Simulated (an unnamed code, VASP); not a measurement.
## Pb (Pb(111)): VASP beside the unnamed code

Wanted: the spread between two codes on one cell, functional and k mesh.

Method: plane waves, with VASP 6.6.1 beside it; band structure at PBE, in the unnamed code.

## 1. Set-up

The cell holds 6 atoms: 6 Pb. Cell: a = 3.500 Å, b = 3.500 Å, c = 32.289 Å, α = 90.0°, β = 90.0°, γ = 60.0°. Vacuum lies along c.

## 2. The unnamed code: band structure, PBE

The unnamed code runs on its default PAW (the set named soft_2) files.

A single point gives forces, pressure and levels at one fixed geometry, so differences don't come from the geometry; what else differs is listed under the comparison.

input.yaml reads:

```yaml
crystal:
  lattice:
    - [3.5001785669, 0.0, 0.0]
    - [1.7500892834, 3.0312435567, 0.0]
    - [0.0, 0.0, 32.2894191624]
  atoms:
    - { symbol: Pb, position: [0.3333333333, 0.3333333333, 0.278729077] }
    - { symbol: Pb, position: [0.6666666667, 0.6666666667, 0.3672374462] }
    - { symbol: Pb, position: [0.0, 0.0, 0.4557458154] }
    - { symbol: Pb, position: [0.3333333333, 0.3333333333, 0.5442541846] }
    - { symbol: Pb, position: [0.6666666667, 0.6666666667, 0.6327625538] }
    - { symbol: Pb, position: [0.0, 0.0, 0.721270923] }
hamiltonian:
  xc: pbe
  pseudopotentials: { kind: paw }
kpoints:
  mp_grid: { grid: [18, 18, 1] }
  band_path:
    path:
      - [0.0, 0.0, 0.0]
      - [0.0, -0.03846, 0.0]
      - [0.0, -0.07692, 0.0]
      - [0.0, -0.15385, 0.0]
      - [0.0, -0.19231, 0.0]
      - [0.0, -0.26923, 0.0]
      - [0.0, -0.30769, 0.0]
      - [0.0, -0.34615, 0.0]
      - [0.0, -0.42308, 0.0]
      - [0.0, -0.46154, 0.0]
      - [0.0, -0.5, 0.0]
      - [0.02564, -0.48718, 0.0]
      - [0.05128, -0.47436, 0.0]
      - [0.10256, -0.44872, 0.0]
      - [0.12821, -0.4359, 0.0]
      - [0.17949, -0.41026, 0.0]
      - [0.20513, -0.39744, 0.0]
      - [0.25641, -0.37179, 0.0]
      - [0.28205, -0.35897, 0.0]
      - [0.30769, -0.34615, 0.0]
      - [0.33333, -0.33333, 0.0]
      - [0.30769, -0.30769, 0.0]
      - [0.25641, -0.25641, 0.0]
      - [0.23077, -0.23077, 0.0]
      - [0.20513, -0.20513, 0.0]
      - [0.15385, -0.15385, 0.0]
      - [0.12821, -0.12821, 0.0]
      - [0.07692, -0.07692, 0.0]
      - [0.05128, -0.05128, 0.0]
      - [0.0, 0.0, 0.0]
    npoints: 1
scf:
  occupations: { method: fermi_dirac, width: 0.1 }
  n_extra_bands: 9
efield:
  axis: 3
  dipole_correction: true
  ramp_width: 0.04
output:
  forces: true
  eigenvalues: true
  write_density: true
  write_potential: true
  elf: true
  volumetric_format: npy
```

Command:

```console
dft run input.yaml --threads 4 --pin off --max-ram 9216MiB --backend cpu --events-out ev --progress --plain --runs-dir out
```

Numbers of over 12 decimals in the logs are rounded to 6 here.

The log of the run:

```text
scf.n_extra_bands = 9 over 42 filled bands (N_el = 84.0): the run solves 51 bands
Engine: dft, aarch64-unknown-linux-gnu
Pseudopotentials: kind: paw
Pseudopotential: Pb, paw, valence charge 14, recommended cutoff 420 eV (normal), Pb.paw
Functional definition: PBE
  parameter kappa = 0.804
  parameter beta = 0.066725
  exchange = pbe_x(kappa = kappa, mu = beta*pi^2/3)
  correlation = pbe_c(beta = beta)
Crystal: 6 atoms, lattice volume = 342.587 Å³
Basis set: ecut = 420 eV, 6653 PW (Γ), exchange–correlation on 48×48×432 points (8 copies of the dense FFT grid, shifted against one another)
Bands: 51, of which v1, the nominal top of the filled ones, is band 42 counted from 1 (41 counted from 0)
Symmetry: 6 space group operations
k-points: 37 of 324 (time reversal used)
Non-local potential: Pb, projectors of the file, l = 0: 2, l = 1: 2, l = 2: 2, l = 3: 2
PAW form: soft (Blöchl's): semilocal exchange-correlation on the pseudo side does not see the compensation charge
PAW one-centre angular grid: Pb, 590 points (default); XC on 64 Gauss nodes
Initial density: superposition of atomic densities (neutral atoms: chi_scale 0, normalization atom), corrected by the library's trained network
Initial wavefunctions: pseudopotential atomic-orbital guess
Functional: x = pbe(κ = 0.804, μ = 0.219515), c = pbe(β = 0.066725)
SCF iter   1: F=—  HF=-71438.132813 eV  |F-HF|=—  |Δ(HF+E_count)|=         —  Δρ=1.09e-3  dr2=1.06e-1  ethr=1.77e-3  p=0.000 e·Å  D=8.61e-14 V/Å  ΔV_dip=-0.00 eV  dr2_dipole=1.95e-7  V_vac-E_F(+/−)=3.71/3.71 eV  ⟨swp⟩=9.1  Hψ=7942  notcnv=0
efield: sawtooth ramp at fractional position 0.9800 (placed from the atoms, in the widest stretch of the axis that holds none; the zero of the levels goes with the place), width 0.0400; the density the first Hamiltonian is built on has a dipole p = 0.000 e·Å; the dipole correction subtracts the counter field D = 8.61e-14 V/Å, which shifts the + side's vacuum level by -0.00 eV against the − side's; the planar-averaged density in the ramp window peaks in size at 1.2e-5 e/Å³
preconditioner: auto → LDOS  [metal: Δε(μ)=0.029 eV  Ē_g=15.927 eV  σ=0.100 eV  W_gap=0.07  n_scr=64 (ndim 8)  ℏωp=18.4 eV  f_vac=0.436  D(μ)=3.59/eV (n_scr^D=14)  β→1.0]
SCF iter   2: F=—  HF=-71438.129962 eV  |F-HF|=—  |Δ(HF+E_count)|=   2.85e-3  Δρ=5.13e-4  dr2=1.66e-3  ethr=1.26e-4  p=0.000 e·Å  D=4.43e-6 V/Å  ΔV_dip=-0.00 eV  dr2_dipole=3.43e-7  V_vac-E_F(+/−)=3.74/3.74 eV  ⟨swp⟩=2.3  Hψ=2886  notcnv=0  defer=21
SCF iter   3: F=—  HF=-71438.130006 eV  |F-HF|=—  |Δ(HF+E_count)|=   4.36e-5  Δρ=4.02e-4  dr2=1.47e-3  ethr=1.97e-6  p=-0.000 e·Å  D=-2.72e-6 V/Å  ΔV_dip=0.00 eV  dr2_dipole=7.52e-10  V_vac-E_F(+/−)=3.76/3.76 eV  ⟨swp⟩=2.4  Hψ=3481  notcnv=0  defer=21
SCF iter   4: F=—  HF=-71438.129750 eV  |F-HF|=—  |Δ(HF+E_count)|=   2.56e-4  Δρ=5.43e-5  dr2=1.82e-5  ethr=1.75e-6  p=-0.000 e·Å  D=-9.12e-7 V/Å  ΔV_dip=0.00 eV  dr2_dipole=2.14e-9  V_vac-E_F(+/−)=3.76/3.76 eV  ⟨swp⟩=2.0  Hψ=3391  notcnv=0  defer=21
SCF iter   5: F=—  HF=-71438.129877 eV  |F-HF|=—  |Δ(HF+E_count)|=   1.27e-4  Δρ=1.27e-5  dr2=7.89e-7  ethr=2.16e-8  p=-0.000 e·Å  D=-5.07e-7 V/Å  ΔV_dip=0.00 eV  dr2_dipole=1.81e-13  V_vac-E_F(+/−)=3.76/3.76 eV  ⟨swp⟩=2.1  Hψ=3492  notcnv=0  defer=21
SCF iter   6: F=—  HF=-71438.129878 eV  |F-HF|=—  |Δ(HF+E_count)|=   1.84e-7  Δρ=4.18e-6  dr2=1.21e-7  ethr=1.19e-10  p=-0.000 e·Å  D=-2.37e-7 V/Å  ΔV_dip=0.00 eV  dr2_dipole=1.72e-11  V_vac-E_F(+/−)=3.76/3.76 eV  ⟨swp⟩=16.2  Hψ=17653  notcnv=0
SCF iter   7: F=-71438.129878 eV  HF=-71438.129878 eV  |F-HF|=1.34e-8  |Δ(HF+E_count)|=   4.83e-8  Δρ=1.38e-6  dr2=2.30e-8  ethr=1.19e-10  p=-0.000 e·Å  D=-3.28e-8 V/Å  ΔV_dip=0.00 eV  dr2_dipole=1.33e-14  V_vac-E_F(+/−)=3.76/3.76 eV  ⟨swp⟩=11.0  Hψ=13802  notcnv=0
SCF 1 converged in 7 iterations: F = -71438.129878 eV  dr2 = 2.30e-8
  greatest PAW one-centre occupation: 0.978 electrons in one spin orbital (limit 2), on the Pb atom at site 5 (counted from 0), in its partial waves of l = 2
NSCF: frozen V_eff on 30 k-points
efield: sawtooth ramp at fractional position 0.9800 (kept from the solve that this one continues, or follows in the run), width 0.0400; the density the first Hamiltonian is built on has a dipole p = -0.000 e·Å; the dipole correction subtracts the counter field D = -3.28e-8 V/Å, which shifts the + side's vacuum level by +0.00 eV against the − side's; the planar-averaged density in the ramp window peaks in size at 9.3e-8 e/Å³
WARN: The output density's exchange-correlation potential varies sharply where the density is thin. Do not read a vacuum level from v_tot or v_xc, or from such a field of the output density. On a cell that repeats whose density bears no net charge and no dipole along the vacuum's axis use v_es (v_loc + v_h of the components); under efield.dipole_correction with no amplitude use v_es + v_field, which holds any externa [...]
SCF converged after 7 iterations
Free energy (F): -71438.129878 eV
Harris-Foulkes:  -71438.129878 eV  (|F-HF|=1.34e-8)
Internal energy: -71438.016038 eV  (E = F + TS)
E sigma→0 (E₀):  -71438.072958 eV
Entropy (-TS):   -0.113840 eV (-18.973 meV/atom)
Fermi energy:    4.084297 eV
Dipole field:    D = 0.000000 V/Å  (p = 0.000000 e·Å, saw-weighted, corrected)
Work function:   Φ+ = 3.7623 eV   Φ− = 3.7623 eV
Levels:          The Fermi level and band energies are counted from a zero that moves with the ramp; work functions are not
--- Per-component energies (eV) ---
  E_band       = -798.508891
  E_kinetic    = 1732.450004
  E_local      = -78973.000735  (includes V_loc(G=0)·N_el)
  E_nonlocal   = 2097.182842
  E_hartree    = 38573.356568
  E_xc         = -1323.889327
  E_vxc        = -793.840573  (∫ρ·V_xc dr)
  E_paw        = -62433.099438  (= ΣΔE_a)
  E_vpaw       = -2008.041851  (= ΣTr[D̂ρ^β])
  E_aug_tail   = 0.000297  (compensation charges beyond the density's cutoff)
  E_efield     = 0.000000  (sawtooth field / dipole correction)
  E_vefield    = 0.000000  (∫n·V_field dr)
  E_ewald      = 28888.983752
  E_smearing   = -0.113840  (= −TS)
  E_closure    = 0.000000  (closes the sum)
  Σ components = -71438.129878   (vs F -71438.129878, Δ=0.00e0)
--- Forces (eV/Å), atoms counted from 1 ---
  atom   1  Pb     0.00000000     0.00000000     0.03582407
  atom   2  Pb    -0.00000000    -0.00000000    -0.24253136
  atom   3  Pb     0.00000000    -0.00000000     0.02272836
  atom   4  Pb    -0.00000000    -0.00000000    -0.02272845
  atom   5  Pb     0.00000000     0.00000000     0.24253125
  atom   6  Pb    -0.00000000    -0.00000000    -0.03582405
  max |Σ_I F_I| component: 1.84e-7 eV/Å
--- Band table (eV; the first three rows and the last of 37) ---
  k-point 0: bands = [... 38 lower, 3.1097, 4.9377, 6.6502, 7.5532, 7.8132, 8.7580, 9.0323, 9.7252, ... 5 higher]
  k-point 1: bands = [... 38 lower, 3.1544, 4.9722, 6.6808, 7.5950, 7.8542, 8.7881, 9.0399, 9.0529, ... 5 higher]
  k-point 2: bands = [... 38 lower, 3.2829, 5.0610, 6.7358, 7.6678, 7.6883, 7.9272, 8.0700, 8.4417, ... 5 higher]
  k-point 36: bands = [... 38 lower, 1.6228, 2.0817, 2.0817, 2.2730, 2.8853, 3.0179, 3.0179, 3.6859, ... 5 higher]
```

Elapsed: 26 s, on 4 threads of Arm Neoverse V2, shared host; peak memory 1.1 GiB; 1.7 min of CPU time.

In the SCF lines HF is the Harris–Foulkes energy and dr2 the Hartree energy of the density residual, in eV; the loop may stop once dr2 is under the threshold and the program's other checks hold. Hψ counts applications of the Hamiltonian.

## 3. VASP: band structure, PBE

The same cell, functional, mesh and smearing now go to VASP, with its own data sets and cutoff.

Lines of VASP's logs that name or quote its potential files are left out.

INCAR reads:

```
SYSTEM = Pb
PREC = Normal
ENCUT = 300
EDIFF = 1E-06
NELM = 120
ISMEAR = -1
SIGMA = 0.1
LREAL = .FALSE.
ALGO = Fast
GGA = PE
NBANDS = 28
LORBIT = 11
LWAVE = .FALSE.
LCHARG = .TRUE.
IDIPOL = 3
LDIPOL = .TRUE.
DIPOL = 0.5 0.5 0.5
LVHAR = .TRUE.
LVACPOTAV = .TRUE.
LELF = .TRUE.
NEDOS = 1500
```

POSCAR reads:

```
Pb
1.0
    3.5001785669      0.0000000000      0.0000000000
    1.7500892834      3.0312435567      0.0000000000
    0.0000000000      0.0000000000     32.2894191624
Pb
6
Direct
    0.3333333333      0.3333333333      0.2787290770
    0.6666666667      0.6666666667      0.3672374462
    0.0000000000      0.0000000000      0.4557458154
    0.3333333333      0.3333333333      0.5442541846
    0.6666666667      0.6666666667      0.6327625538
    0.0000000000      0.0000000000      0.7212709230
```

KPOINTS reads:

```
Automatic mesh
0
Gamma
18 18 1
0 0 0
```

KPOINTS_OPT reads:

```
Line mode
14
Line-mode
Reciprocal
  0.00000000   0.00000000   0.00000000 GAMMA
  0.00000000  -0.50000000   0.00000000 M

  0.00000000  -0.50000000   0.00000000 M
  0.33333333  -0.33333333   0.00000000 K

  0.33333333  -0.33333333   0.00000000 K
  0.00000000   0.00000000   0.00000000 GAMMA
```

The projector-augmented-wave data sets are Pb (PBE family, release 64).

Command:

```console
mpirun -np 2 vasp_std
```

The log of the run:

```text
[banner, memory and clock lines left out]
running    2 mpi-ranks, on    1 nodes
 distrk:  each k-point on    2 cores,    1 groups
 distr:  one band on    1 cores,    2 groups

 POSCAR found type information on POSCAR Pb
 POSCAR found :  1 types and       6 ions
 LDA part: xc-table for (Slater+PW92), standard interpolation
 POSCAR, INCAR and KPOINTS ok, starting setup
 FFT: planning ... GRIDC
 FFT: planning ... GRID_SOFT
 FFT: planning ... GRID
 WAVECAR not read
 entering main loop
       N       E                     dE             d eps       ncg     rms          rms(c)
DAV:   1     0.905768742955E+02    0.90577E+02   -0.49845E+03  2088   0.392E+02
DAV:   2    -0.103751133110E+02   -0.10095E+03   -0.95554E+02  2788   0.850E+01
DAV:   3    -0.207882267987E+02   -0.10413E+02   -0.10258E+02  2644   0.310E+01
DAV:   4    -0.212103482014E+02   -0.42212E+00   -0.42192E+00  2836   0.631E+00
DAV:   5    -0.212171391369E+02   -0.67909E-02   -0.67908E-02  2724   0.920E-01    0.114E+01
RMM:   6    -0.211951775323E+02    0.21962E-01   -0.28993E-02  2434   0.457E-01    0.680E+00
RMM:   7    -0.226353309126E+02   -0.14402E+01   -0.17143E-01  2932   0.903E-01    0.490E+00
RMM:   8    -0.210811046327E+02    0.15542E+01   -0.61518E-02  2814   0.628E-01    0.554E-01
RMM:   9    -0.210795078321E+02    0.15968E-02   -0.72269E-03  2718   0.271E-01    0.413E-01
RMM:  10    -0.210777699448E+02    0.17379E-02   -0.13538E-03  2590   0.120E-01    0.144E-01
RMM:  11    -0.210780184755E+02   -0.24853E-03   -0.24286E-04  2740   0.529E-02    0.431E-02
RMM:  12    -0.210780651340E+02   -0.46659E-04   -0.19869E-04  2580   0.328E-02    0.321E-02
RMM:  13    -0.210781493456E+02   -0.84212E-04   -0.68005E-05  2646   0.194E-02    0.237E-02
RMM:  14    -0.210783417584E+02   -0.19241E-03   -0.24989E-05  2661   0.131E-02    0.487E-03
RMM:  15    -0.210783948847E+02   -0.53126E-04   -0.68278E-06  2532   0.657E-03    0.340E-03
RMM:  16    -0.210784606985E+02   -0.65814E-04   -0.75156E-06  2477   0.540E-03    0.385E-03
RMM:  17    -0.210784689176E+02   -0.82192E-05   -0.11248E-06  2239   0.219E-03    0.155E-03
RMM:  18    -0.210784812575E+02   -0.12340E-04   -0.93446E-07  2136   0.146E-03    0.227E-03
RMM:  19    -0.210784839843E+02   -0.27268E-05   -0.19773E-07  1793   0.853E-04    0.637E-04
RMM:  20    -0.210784911125E+02   -0.71282E-05   -0.12655E-07  1757   0.804E-04    0.220E-04
RMM:  21    -0.210784950227E+02   -0.39101E-05   -0.45774E-08  1599   0.689E-04    0.233E-04
RMM:  22    -0.210784968009E+02   -0.17782E-05   -0.63538E-08  1587   0.699E-04    0.125E-04
RMM:  23    -0.210784969373E+02   -0.13643E-06   -0.71814E-09  1279   0.591E-04
|                                                                             |
|           W    W    AA    RRRRR   N    N  II  N    N   GGGG   !!!           |
|           W    W   A  A   R    R  NN   N  II  NN   N  G    G  !!!           |
|           W    W  A    A  R    R  N N  N  II  N N  N  G       !!!           |
|           W WW W  AAAAAA  RRRRR   N  N N  II  N  N N  G  GGG   !            |
|           WW  WW  A    A  R   R   N   NN  II  N   NN  G    G                |
|           W    W  A    A  R    R  N    N  II  N    N   GGGG   !!!           |
|                                                                             |
|     Did not find any points to average over, which means that no vacuum     |
|     field-free region was found. Please increase the size of  your cell     |
|     in the dimension of the dipole correction to obtain accurate            |
|     workfunction values.                                                    |
|                                                                             |

   1 F= -.21078497E+02 E0= -.21021636E+02  d E =-.113722E+00
 Start KPOINTS_OPT (optional k-point list driver)
k-point batch [1-37\42]
       N       E                     dE             ncg
DAV:   1     0.459259301669E+03   -0.16768E+05     2072
DAV:   2    -0.322161910313E+04   -0.36809E+04     2832
DAV:   3    -0.360402345131E+04   -0.38240E+03     2580
DAV:   4    -0.361755046405E+04   -0.13527E+02     2732
DAV:   5    -0.361781300617E+04   -0.26254E+00     2628
DAV:   6    -0.361782341990E+04   -0.10414E-01     2792
DAV:   7    -0.361782375535E+04   -0.33545E-03     2632
DAV:   8    -0.361782376977E+04   -0.14421E-04     2304
DAV:   9    -0.361782377038E+04   -0.60235E-06     1672
k-point batch [38-42\42]
       N       E                     dE             ncg
DAV:   1     0.172097475807E+05   -0.26941E+03      280
DAV:   2     0.168617867140E+05   -0.34796E+03      364
DAV:   3     0.168147795477E+05   -0.47007E+02      368
DAV:   4     0.168126705267E+05   -0.21090E+01      444
DAV:   5     0.168126475688E+05   -0.22958E-01      400
DAV:   6     0.168126463102E+05   -0.12587E-02      428
DAV:   7     0.168126462958E+05   -0.14351E-04      388
DAV:   8     0.168126462953E+05   -0.53646E-06      368
```

[end of part 1 of 2]

[Lines on the potential files, build, host, timing and source positions are cut from VASP's logs without a mark.]

[Logs are printed without paths, hosts, clocks, repeated set-up lines and the standing remarks that a program may print on its own settings, such as how far it seeks lower states.]

[Hosts, paths, dates, database ids (printed as entryN), source tags and the programs' standing remarks are cut or masked in the printed files.]
